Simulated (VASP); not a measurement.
Output of a VASP run:

### OSZICAR
```
       N       E                     dE             d eps       ncg     rms          rms(c)
DAV:   1     0.315480985099E+03    0.31548E+03   -0.19253E+04  3456   0.142E+03
DAV:   2     0.240713910440E+01   -0.31307E+03   -0.30316E+03  3150   0.385E+02
DAV:   3    -0.138268494071E+02   -0.16234E+02   -0.15613E+02  3700   0.938E+01
DAV:   4    -0.141976868356E+02   -0.37084E+00   -0.36934E+00  3341   0.133E+01
DAV:   5    -0.142046387052E+02   -0.69519E-02   -0.69497E-02  3470   0.223E+00    0.128E+01
DAV:   6    -0.159272819951E+02   -0.17226E+01   -0.26560E+01  3205   0.504E+01    0.191E+01
DAV:   7    -0.128937638602E+02    0.30335E+01   -0.12172E+01  3125   0.368E+01    0.521E+00
DAV:   8    -0.129785221815E+02   -0.84758E-01   -0.64224E-01  3137   0.440E+00    0.243E+00
DAV:   9    -0.129688138941E+02    0.97083E-02   -0.14532E-01  3187   0.331E+00    0.893E-01
DAV:  10    -0.129729112040E+02   -0.40973E-02   -0.12611E-02  3210   0.822E-01    0.553E-01
DAV:  11    -0.129736848499E+02   -0.77365E-03   -0.12450E-03  3296   0.271E-01    0.297E-01
DAV:  12    -0.129739675830E+02   -0.28273E-03   -0.76095E-04  3490   0.223E-01    0.129E-01
DAV:  13    -0.129740216837E+02   -0.54101E-04   -0.10208E-04  3198   0.840E-02    0.728E-02
DAV:  14    -0.129740470527E+02   -0.25369E-04   -0.72826E-05  3182   0.647E-02    0.241E-02
DAV:  15    -0.129740429838E+02    0.40689E-05   -0.65980E-06  3067   0.253E-02    0.988E-03
DAV:  16    -0.129740434183E+02   -0.43455E-06   -0.10456E-06  3275   0.778E-03    0.507E-03
DAV:  17    -0.129740444651E+02   -0.10468E-05   -0.68129E-07  3111   0.722E-03    0.230E-03
DAV:  18    -0.129740446482E+02   -0.18305E-06   -0.69793E-08  1549   0.199E-03    0.184E-03
DAV:  19    -0.129740444618E+02    0.18637E-06   -0.47525E-08  1545   0.212E-03    0.487E-04
DAV:  20    -0.129740444855E+02   -0.23670E-07   -0.71508E-09  1543   0.672E-04
   1 F= -.12974044E+02 E0= -.12973544E+02  d E =-.129740E+02  mag=    -6.3648
```

OUTCAR:
```
------------------------ aborting loop because EDIFF is reached ----------------------------------------
  FORCE on cell =-STRESS in cart. coord.  units (eV):
  Direction    XX          YY          ZZ          XY          YZ          ZX
  --------------------------------------------------------------------------------------
  Total        1.4028680      1.4028680      1.4176392      0.0000000      0.0000000      0.0000000
  in kB       26.0357295     26.0357308     26.3098687      0.0000000      0.0000000      0.0000000
  external PRESSURE =      26.1271096 kB  Pullay stress =       0.0000000 kB
  volume of cell :       86.33
      direct lattice vectors                 reciprocal lattice vectors
     2.090305443 -3.620515318  0.000000000     0.239199492 -0.138101888  0.000000000
     2.090305443  3.620515318  0.000000000     0.239199492  0.138101888  0.000000000
     0.000000000  0.000000000  5.703579398     0.000000000  0.000000000  0.175328496
 POSITION                                       TOTAL-FORCE (eV/Angst)
 -----------------------------------------------------------------------------------
      0.00000      0.00000      2.85179        -0.000000     -0.000000      0.000000
      0.00000      0.00000      0.00000        -0.000000      0.000000      0.000000
      2.09031      1.20684      1.42589        -0.000000      0.000000      0.000000
      2.09031     -1.20684      4.27768         0.000000      0.000000     -0.000000
 -----------------------------------------------------------------------------------
    total drift:                                0.000000     -0.000000      0.000000
  FREE ENERGIE OF THE ION-ELECTRON SYSTEM (eV)
  ---------------------------------------------------
  free  energy   TOTEN  =       -12.9740444855 eV

  energy  without entropy=      -12.9725426946  energy(sigma->0) =      -12.97354389

 total charge

# of ion       s       p       d       tot
------------------------------------------
    1        0.283   6.204   5.112  11.599
    2        0.283   6.204   5.112  11.599
    3        1.182   1.294   0.040   2.516
    4        1.182   1.294   0.040   2.516
--------------------------------------------------
tot          2.929  14.997  10.303  28.228

 magnetization (x)

# of ion       s       p       d       tot
------------------------------------------
    1       -0.038  -0.021  -3.155  -3.213
    2       -0.038  -0.021  -3.155  -3.213
    3       -0.013   0.132  -0.006   0.113
    4       -0.013   0.132  -0.006   0.113
--------------------------------------------------
tot         -0.101   0.223  -6.322  -6.200

 reached required accuracy - stopping structural energy minimisation
```
(Selected blocks of OUTCAR.)

### POSCAR
```
MnSb
1
    2.0903054427    -3.6205153177     0.0000000000
    2.0903054427     3.6205153177     0.0000000000
    0.0000000000     0.0000000000     5.7035793979
Mn Sb
2 2
Direct
  0.0000000000   0.0000000000   0.5000000000
  0.0000000000   0.0000000000   0.0000000000
  0.3333330000   0.6666670000   0.2500000000
  0.6666670000   0.3333330000   0.7500000000
```

Task: Write an INCAR and KPOINTS that could have produced this output.

Result: One answer among several that fit: the input of the run itself, vdW-DF2, plane waves, VASP's PBE PAW potentials (set 64).

**INCAR**
```
SYSTEM = MnSb
PREC = Accurate; ENCUT = 520; LREAL = .False.
LASPH = .True.
EDIFF = 1E-7; NELM = 100; ALGO = Normal
LMAXMIX = 4
ISMEAR = 1; SIGMA = 0.1
GGA = ML; LUSE_VDW = .True.; AGGAC = 0.0
ZAB_VDW = -1.8867
MAGMOM = 2*-3.4 2*0.1
ISPIN = 2
IBRION = 2; NSW = 30; ISIF = 4
EDIFFG = -0.01
LWAVE = .False.; LCHARG = .False.; LORBIT = 10
```

File KPOINTS:
```
Automatic mesh
0
G
8 8 5
0 0 0
```

POTCAR, in this order: Mn_pv Sb (PBE.64 set). Program: vasp_std.

The compound is MnSb in the NiAs type structure. This cell is one point of a volume scan, at 0.94 of the reference volume.
